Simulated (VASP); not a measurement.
# Ba2TeS (CuAu-ordered zincblende type (invented)) (P-4m2) in VASP: further runs, part 2 of 2

VASP 6.6.1. The steps go on from the part before.

**3. Relaxation of cell and atoms, PBE**

This run uses another cell than the first one, of 56.09 Å³/atom.

Contents of INCAR:

```
PREC = Accurate
ENCUT = 600
EDIFF = 1E-6
ISMEAR = 0
SIGMA = 0.1
LREAL = False
LASPH = True
NELM = 100
ALGO = Normal
ISIF = 3
LWAVE = False
LCHARG = False
GGA = PE
IBRION = 2
NSW = 100
EDIFFG = -0.05
```

Contents of KPOINTS:

```
regular mesh
0
Gamma
  4 4 4
```

Contents of POSCAR:

```
Ba2TeS
1.0
    5.4133700000      0.0000000000      0.0000000000
    0.0000000000      5.4133700000      0.0000000000
    0.0000000000      0.0000000000      7.6556600000
S Te Ba
1 1 2
Direct
    0.0000000000      0.0000000000      0.0000000000
    0.5000000000      0.5000000000      0.5000000000
    0.0000000000      0.5000000000      0.2500000000
    0.5000000000      0.0000000000      0.7500000000
```

Potentials or basis: VASP PAW PBE potentials, release 64 (S, Te, Ba_sv).

Run with:

```sh
cat potpaw_PBE.64/S/POTCAR potpaw_PBE.64/Te/POTCAR potpaw_PBE.64/Ba_sv/POTCAR > POTCAR
mpirun -np 1 vasp_std > vasp.out
```

OUTCAR:

```text
PREC = Accurate
   ENCUT = 600
   EDIFF = 1E-6
   ISMEAR = 0
   LREAL = False
   LASPH = True
   NELM = 100
   ISIF = 3
   GGA = PE
   IBRION = 2
   NSW = 100
   EDIFFG = -0.05

 ion  position               nearest neighbor table
   1  0.000  0.000  0.000-   3 3.31   4 3.31   3 3.31   4 3.31
   2  0.500  0.500  0.500-   3 3.31   4 3.31   4 3.31   3 3.31
   3  0.000  0.500  0.250-   1 3.31   2 3.31   1 3.31   2 3.31
   4  0.500  0.000  0.750-   1 3.31   2 3.31   2 3.31   1 3.31

  LATTYP: Found a simple tetragonal cell.
 ALAT       =     5.4133700000
 C/A-ratio  =     1.4142133274

  Lattice vectors:

 A1 = (   5.4133700000,   0.0000000000,   0.0000000000)
 A2 = (   0.0000000000,   5.4133700000,   0.0000000000)
 A3 = (   0.0000000000,   0.0000000000,   7.6556600000)

Analysis of symmetry for initial positions (statically):
=====================================================================
 Subroutine PRICEL returns:
 Original cell was already a primitive cell.

 Routine SETGRP: Setting up the symmetry group for a
 simple tetragonal supercell.

 Subroutine GETGRP returns: Found  8 space group operations
 (whereof  8 operations were pure point group operations)
 out of a pool of 16 trial point group operations.

The static configuration has the point symmetry D_2d.

Analysis of symmetry for dynamics (positions and initial velocities):
=====================================================================
 Subroutine PRICEL returns:
 Original cell was already a primitive cell.

 Routine SETGRP: Setting up the symmetry group for a
 simple tetragonal supercell.

 Subroutine GETGRP returns: Found  8 space group operations
 (whereof  8 operations were pure point group operations)
 out of a pool of 16 trial point group operations.

The dynamic configuration has the point symmetry D_2d.

 Subroutine INISYM returns: Found  8 space group operations
 (whereof  8 operations are pure point group operations),
 and found     1 'primitive' translations

[... 100 lines left out ...]
   TEBEG  =    0.0;   TEEND  =   0.0 temperature during run
   PSTRESS=    0.0 pullay stress
   NELECT =      32.0000    total number of electrons
   NUPDOWN=      -1.0000    fix difference up-down
   EMIN   =  10.00;   EMAX   =-10.00  energy-range for DOS
   EFERMI =   0.00;   METHOD = LEGACY
   ISMEAR =     0;   SIGMA  =   0.10  broadening in eV -4-tet -1-fermi 0-gaus
   EFERMI_NEDOS =   21; number of points for ismear=-14 and -15
   IALGO  =     38    algorithm
   IMIX   =      4    mixing-type and parameters
     AMIX     =   0.40;   BMIX     =  1.00
     AMIX_MAG =   1.60;   BMIX_MAG =  1.00
  volume/ion in A,a.u.               =      56.09       378.49
  Fermi-wavevector in a.u.,A,eV,Ry     =   0.855366  1.616408  9.954723  0.731652
  Thomas-Fermi vector in A             =   1.972105
   LORBIT       =      0    0 simple, 1 ext, 2 COOP (PROOUT), +10 PAW based schemes
   GGA     = PE    functional components
   LHFCALC =     F    Hartree Fock is set to
   AEXX    =    0.0000 exact exchange contribution
   IVDW    =     0    specifies the selected vdW correction
   LEPSILON=     F    determine dielectric tensor
   LRPA    =     F    only Hartree local field effects (RPA)
 conjugate gradient relaxation of ions
 non-spin polarized calculation
 Gauss-broadening in eV      SIGMA  =   0.10
  energy-cutoff  :      600.00
  volume of cell :      224.35
 maximum number of plane-waves:      7518
 NGX is ok and might be reduce to    48
   NGX = 21   NGY = 21   NGZ = 31

--------------------------------------- Ionic step        1  -------------------------------------------

 number of electron      31.9999999 magnetization

 Free energy of the ion-electron system (eV)
  ---------------------------------------------------
  ext. energy  EPLUGINS =         0.00000000
  ---------------------------------------------------
  free energy    TOTEN  =       -17.41211838 eV

  energy without entropy =      -17.41211838  energy(sigma->0) =      -17.41211838

------------------------ aborting loop because EDIFF is reached ----------------------------------------

  FORCE on cell =-STRESS in cart. coord.  units (eV):
  Direction    XX          YY          ZZ          XY          YZ          ZX
  --------------------------------------------------------------------------------------
  -------------------------------------------------------------------------------------
  Total       -1.5722896     -1.5722896     -1.5697736      0.0000000      0.0000000     -0.0000000
  in kB      -11.2285861    -11.2285861    -11.2106180      0.0000000      0.0000000     -0.0000000
  external PRESSURE =     -11.2225968 kB  Pullay stress =       0.0000000 kB
[... 177 lines left out ...]
--------------------------------------- Ionic step        6  -------------------------------------------

 number of electron      32.0000000 magnetization

 Free energy of the ion-electron system (eV)
  ---------------------------------------------------
  ext. energy  EPLUGINS =         0.00000000
  ---------------------------------------------------
  free energy    TOTEN  =       -17.76373121 eV

  energy without entropy =      -17.76373121  energy(sigma->0) =      -17.76373121

 E-fermi :   0.6049     XC(G=0):  -6.9191

 val. band max:        0.1048451498   @ k =   0.0000   0.0000   0.0000
 cond. band min:       2.3504092406   @ k =   0.0000   0.0000   0.0000
 fundamental gap:      2.2455640909
 Fermi energy:         0.6049374955

 k-point     1 :       0.0000    0.0000    0.0000
  band No.  band energies     occupation
      1     -26.6146      2.00000
      2     -26.6034      2.00000
      3     -12.1705      2.00000
      4     -11.8895      2.00000
      5     -11.8895      2.00000
      6     -11.8002      2.00000
[... 434 lines left out ...]
  FREE ENERGIE OF THE ION-ELECTRON SYSTEM (eV)
  ---------------------------------------------------
  free  energy   TOTEN  =       -17.7637312149 eV

  energy  without entropy=      -17.7637312149  energy(sigma->0) =      -17.76373121

 reached required accuracy - stopping structural energy minimisation
```

CONTCAR:

```text
Ba2TeS
   1.00000000000000
     5.2585859195052773    0.0000000000000000   -0.0000000000000000
    -0.0000000000000000    5.2585859195052773   -0.0000000000000000
     0.0000000000000000   -0.0000000000000000    7.4763303528891827
  S               Te              Ba
     1     1     2
Direct
     0.0000000000000000    1.0000000000000000    0.0000000000000000
     0.5000000000000000    0.5000000000000000    0.5000000000000000
     1.0000000000000000    0.5000000000000000    0.2190471813606066
     0.5000000000000000    1.0000000000000000    0.7809528186393934

  0.00000000E+00  0.00000000E+00  0.00000000E+00
  0.00000000E+00  0.00000000E+00  0.00000000E+00
  0.00000000E+00  0.00000000E+00  0.00000000E+00
  0.00000000E+00  0.00000000E+00  0.00000000E+00
```

Run time: 6.2 min. Hardware: 1 thread of Intel Xeon Platinum 8559C (Emerald Rapids), shared host; peak memory 0.49 GiB.

What came out:

* Free energy: -17.7637 eV
* Relaxed volume: 51.69 Å³/atom
* Relaxed cell: a = 5.259 Å, b = 5.259 Å, c = 7.476 Å, α = 90.00°, β = 90.00°, γ = 90.00°
* Space group after relaxing (to 0.1 Å): P-4m2 (No. 115)
* Energy gained by relaxing: 87.9 meV/atom
* Ionic steps: 6
* Pressure after relaxing: 0.0 GPa
* Largest force after relaxing: 0.031 eV/Å
* Band gap on the k mesh: 2.25 eV

Forces on the atoms (eV/Å):
```
S    0.000  0.000  0.000
Te   0.000  0.000  0.000
Ba   0.000  0.000 -0.031
Ba   0.000  0.000  0.031
```

The path:
| step | energy change (eV) | largest force (eV/Å) | pressure (GPa) | volume (Å³) |
| --- | --- | --- | --- | --- |
| 1 | 0.0000 | 1.0943 | -1.12 | 224.35 |
| 2 | -0.1623 | 0.9754 | -0.20 | 211.83 |
| 3 | -0.2264 | 0.7666 | 1.32 | 197.38 |
| 4 | -0.3226 | 0.2838 | 0.83 | 199.82 |
| 5 | -0.3432 | 0.0354 | 0.56 | 201.54 |
| 6 | -0.3516 | 0.0307 | -0.03 | 206.74 |

Final structure:
```
S Te Ba
1.0
     5.25859    0.00000    0.00000
     0.00000    5.25859    0.00000
     0.00000    0.00000    7.47633
S Te Ba
1 1 2
Cartesian
  0.0000 5.2586 0.0000
  2.6293 2.6293 3.7382
  5.2586 2.6293 1.6377
  2.6293 5.2586 5.8387
```

Caveat: spin-orbit coupling is left out, which moves the levels of the heavy elements; the relaxation stopped at a loose force limit of 0.05 eV/Å, so its end isn't a converged minimum. A k mesh can miss the band edges.

**4. Relaxation of cell and atoms, PBE**

This run uses another cell than the first one, of 51.05 Å³/atom.

Contents of INCAR:

```
SYSTEM = Ba2TeS
ALGO     = Normal         ! electronic algorithm
EDIFF    = 1E-6           ! SCF threshold, eV
EDIFFG   = -0.005         ! ionic threshold
ENCUT    = 600            ! plane-wave cutoff, eV
GGA      = PE             ! functional
IBRION   = 2              ! ionic algorithm
ISIF     = 3              ! what is computed and relaxed
ISMEAR   = 0              ! smearing method
LASPH    = .TRUE.         ! aspherical terms in the spheres
LCHARG   = .FALSE.        ! write CHGCAR
LREAL    = .FALSE.        ! projectors in reciprocal space
LWAVE    = .FALSE.        ! write WAVECAR
NELM     = 80             ! most SCF steps
NSW      = 100            ! ionic steps
PREC     = Accurate       ! precision mode
SIGMA    = 0.02           ! smearing width, eV
```

Contents of KPOINTS:

```
k-points
0
G
  6 6 4
  0 0 0
```

Contents of POSCAR:

```
Ba2TeS
1.0
    5.2389192422      0.0000000000      0.0000000000
    0.0000000000      5.2389192422      0.0000000000
    0.0000000000      0.0000000000      7.4402259327
S Te Ba
1 1 2
Direct
    0.0000000000      0.0000000000      0.0000000000
    0.5000000000      0.5000000000      0.5000000000
    0.0000000000      0.5000000000      0.2169666414
    0.5000000000      0.0000000000      0.7830333586
```

Run with:

```sh
cat potpaw_PBE.64/S/POTCAR potpaw_PBE.64/Te/POTCAR potpaw_PBE.64/Ba_sv/POTCAR > POTCAR
mpirun -np 1 vasp_std > vasp.out
```

Wall time 4.3 min (1 thread of Intel Xeon Platinum 8559C (Emerald Rapids), shared host); peak memory 0.44 GiB.

It converged, with:

| Property | Result |
| --- | --- |
| Free energy | -17.7637 eV |
| Relaxed volume | 51.59 Å³/atom |
| Relaxed cell | a = 5.262 Å, b = 5.262 Å, c = 7.452 Å, α = 90.00°, β = 90.00°, γ = 90.00° |
| Space group after relaxing (to 0.1 Å) | P-4m2 (No. 115) |
| Energy gained by relaxing | 0.5 meV/atom |
| Ionic steps | 5 |
| Pressure after relaxing | 0.0 GPa |
| Band gap on the k mesh | 2.23 eV |

The path:
| step | energy change (eV) | largest force (eV/Å) | pressure (GPa) | volume (Å³) |
| --- | --- | --- | --- | --- |
| 1 | 0.0000 | 0.0459 | 0.24 | 204.21 |
| 2 | -0.0018 | 0.0363 | -0.01 | 206.46 |
| 3 | -0.0018 | 0.0364 | -0.01 | 206.46 |
| 4 | -0.0019 | 0.0249 | -0.01 | 206.43 |
| 5 | -0.0020 | 0.0006 | 0.00 | 206.37 |

Final structure:
```cif
data_structure
_symmetry_space_group_name_H-M 'P 1'
_symmetry_Int_Tables_number 1
_cell_length_a 5.2624
_cell_length_b 5.2624
_cell_length_c 7.4522
_cell_angle_alpha 90.000
_cell_angle_beta 90.000
_cell_angle_gamma 90.000
_cell_volume 206.37
loop_
_atom_site_label
_atom_site_type_symbol
_atom_site_fract_x
_atom_site_fract_y
_atom_site_fract_z
_atom_site_occupancy
S1 S 0.00000 0.00000 0.00000 1
Te1 Te 0.50000 0.50000 0.50000 1
Ba1 Ba 0.00000 0.50000 0.21807 1
Ba2 Ba 0.50000 0.00000 0.78193 1
```

Levels at points of the mesh, in eV from the valence-band top:
| k point | band 14 | band 15 | band 16 | band 17 | band 18 | band 19 |
| --- | --- | --- | --- | --- | --- | --- |
| (0.00, 0.00, 0.00) | -0.66 | 0.00 | 0.00 | 2.23 | 3.10 | 3.99 |
| (0.50, 0.00, 0.00) | -0.61 | -0.50 | -0.07 | 3.23 | 3.69 | 4.02 |
| (0.50, 0.50, 0.00) | -0.16 | -0.16 | -0.15 | 2.80 | 3.14 | 4.04 |
| (0.00, 0.00, 0.50) | -0.74 | -0.12 | -0.12 | 3.08 | 3.53 | 4.10 |
| (0.50, 0.00, 0.50) | -0.46 | -0.46 | -0.13 | 3.53 | 4.19 | 4.28 |
| (0.50, 0.50, 0.50) | -0.47 | -0.24 | -0.13 | 2.77 | 3.15 | 3.69 |

Caveat: spin-orbit coupling is left out, which moves the levels of the heavy elements.

**5. The runs side by side**

```tsv
task	cell	k mesh	cutoff (eV)	smearing	gap on the mesh (eV)	pressure (GPa)	relaxed volume (Å³/atom)	largest force (eV/Å)
single point	a = 5.237, b = 5.237, c = 7.429 Å, 4 atoms, atomic positions A	6 × 6 × 4	520	gaussian 0.02 eV	2.23	0.3	-	0.02
relaxation of cell and atoms	relaxed from a = 5.413, b = 5.413, c = 7.656 Å, 4 atoms, atomic positions B	4 × 4 × 4	600	gaussian 0.1 eV	2.25	0.0	51.69	0.03
relaxation of cell and atoms	relaxed from a = 5.239, b = 5.239, c = 7.440 Å, 4 atoms, atomic positions C	6 × 6 × 4	600	gaussian 0.02 eV	2.23	0.0	51.59	-
```

Alike in all rows: level PBE; potentials or basis VASP PAW PBE potentials, release 64 (S, Te, Ba_sv); no spin polarisation.

Caveats: spin-orbit coupling is left out, which moves the levels of the heavy elements; the relaxation stopped at a loose force limit of 0.05 eV/Å, so its end isn't a converged minimum (at least some runs).

Absolute energies hang on the potentials; compare differences alone.
